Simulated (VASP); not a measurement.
Crystal: GaF.

```
CELL_PARAMETERS angstrom
0.00000 2.57696 2.57696
2.57696 0.00000 2.57696
2.57696 2.57696 0.00000
ATOMIC_POSITIONS crystal
Ga 0.25000 0.25000 0.25000
F 0.00000 0.00000 0.00000
```

The cell was built by a generator and needn't be a form met in nature.

```yaml
Program: VASP 6.6.1
Task: relaxation of cell and atoms
Functional: PBEsol
Potentials_or_basis: VASP PAW PBE potentials, release 64 (Ga_d, F)
Cutoff: 600 eV
k_mesh: 9 × 9 × 9
Occupations: fermi-dirac, width 0.05 eV
Spin: no spin polarisation
```

At the start: pressure 10.7 GPa; volume 17.11 Å³/atom.

Q: Where does the relaxation end?

A: Over 7 steps the energy falls by 117.6 meV/atom and the volume is 21.22 Å³/atom (+24.0 %); space group F-43m (No. 216, to 0.05 Å).

Step by step:
| step | energy change (eV) | largest force (eV/Å) | pressure (GPa) | volume (Å³) |
| --- | --- | --- | --- | --- |
| 1 | 0.0000 | 0.0000 | 10.73 | 34.23 |
| 2 | -0.2208 | 0.0000 | 2.06 | 40.22 |
| 3 | -0.2343 | 0.0000 | -0.40 | 43.21 |
| 4 | -0.2352 | 0.0000 | -0.14 | 42.69 |
| 5 | -0.2352 | 0.0000 | 0.17 | 42.44 |
| 6 | -0.2352 | 0.0000 | 0.10 | 42.44 |
| 7 | -0.2352 | 0.0000 | 0.07 | 42.45 |

Final structure:
```yaml
crystal:
  lattice:
    - [0.00000, 2.76868, 2.76868]
    - [2.76868, 0.00000, 2.76868]
    - [2.76868, 2.76868, 0.00000]
  atoms:
    - { symbol: Ga, position: [0.25000, 0.25000, 0.25000] }
    - { symbol: F, position: [0.00000, 0.00000, 0.00000] }
```

Caveat: the volume moved by over 15 % at a fixed basis, so the end points are rough; the PAW data sets were made with another functional, which shifts forces and pressure a little.

The PBEsol cell relaxation behind this (2 atoms in its input) needed 40 s of wall time on one MPI rank of Intel Xeon 6975P-C (Granite Rapids). Command: `mpirun -np 1 vasp_std > vasp.out`. The host was shared with other jobs, which can slow a run.
